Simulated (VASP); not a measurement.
The system is CrF2.

```
CELL_PARAMETERS angstrom
3.03648 0.00000 0.00000
-1.51824 2.62967 0.00000
0.00000 0.00000 4.89848
ATOMIC_POSITIONS crystal
Cr 0.00000 0.00000 0.00000
F 0.33333 0.66667 0.25200
F 0.66667 0.33333 0.74800
```

Measurements of this composition are mostly on another form, of space group No. 14.

```yaml
Program: VASP 6.6.1
Task: relaxation of cell and atoms
Functional: revPBE
Dispersion: D3
Potentials_or_basis: VASP PAW PBE potentials, release 64 (Cr_pv, F)
Cutoff: 600 eV
k_mesh: 7 × 7 × 5
Occupations: fermi-dirac, width 0.05 eV
Spin: collinear spin, ferromagnetic start
Starting_moments: "[3.0, 0.0, 0.0] μB"
```

At the start: pressure 1.9 GPa; volume 13.04 Å³/atom.

How do energy, volume and symmetry change on relaxing?

Over 14 steps the energy falls by 290.0 meV/atom and the volume is 12.55 Å³/atom (-3.7 %); space group P-3m1 (No. 164, to 0.05 Å); moment 4.00 μB per cell.

Step by step:
| step | energy change (eV) | largest force (eV/Å) | pressure (GPa) | volume (Å³) |
| --- | --- | --- | --- | --- |
| 1 | 0.0000 | 0.8536 | 1.93 | 39.11 |
| 2 | -0.2225 | 0.6762 | 1.75 | 39.96 |
| 3 | -0.8070 | 0.2197 | -2.39 | 41.86 |
| 4 | -0.8197 | 0.0934 | -3.57 | 42.14 |
| 5 | -0.8189 | 0.1366 | -3.17 | 42.05 |
| 6 | -0.8315 | 0.3646 | 2.32 | 39.48 |
| 7 | -0.8384 | 0.1708 | 0.12 | 40.41 |
| 8 | -0.8489 | 0.1745 | -0.03 | 39.87 |
| 9 | -0.8633 | 0.1761 | -0.22 | 38.40 |
| 10 | -0.8692 | 0.0568 | -0.26 | 37.98 |
| 11 | -0.8700 | 0.0188 | -0.25 | 37.74 |
| 12 | -0.8700 | 0.0123 | -0.30 | 37.76 |
| 13 | -0.8693 | 0.0429 | 0.85 | 37.38 |
| 14 | -0.8701 | 0.0015 | 0.01 | 37.66 |

Final structure:
```cif
data_structure
_symmetry_space_group_name_H-M 'P 1'
_symmetry_Int_Tables_number 1
_cell_length_a 3.4072
_cell_length_b 3.4072
_cell_length_c 3.7461
_cell_angle_alpha 90.000
_cell_angle_beta 90.000
_cell_angle_gamma 120.000
_cell_volume 37.66
loop_
_atom_site_label
_atom_site_type_symbol
_atom_site_fract_x
_atom_site_fract_y
_atom_site_fract_z
_atom_site_occupancy
Cr1 Cr 0.00000 0.00000 0.00000 1
F1 F 0.33333 0.66667 0.22677 1
F2 F 0.66667 0.33333 0.77323 1
```

Run time: the revPBE+D3 cell relaxation behind this (3 atoms in its input) took 4.7 min of wall time on one MPI rank of Intel Xeon 6975P-C (Granite Rapids). The command was `mpirun -np 1 vasp_std > vasp.out`. The host was shared with other jobs, which can slow a run.
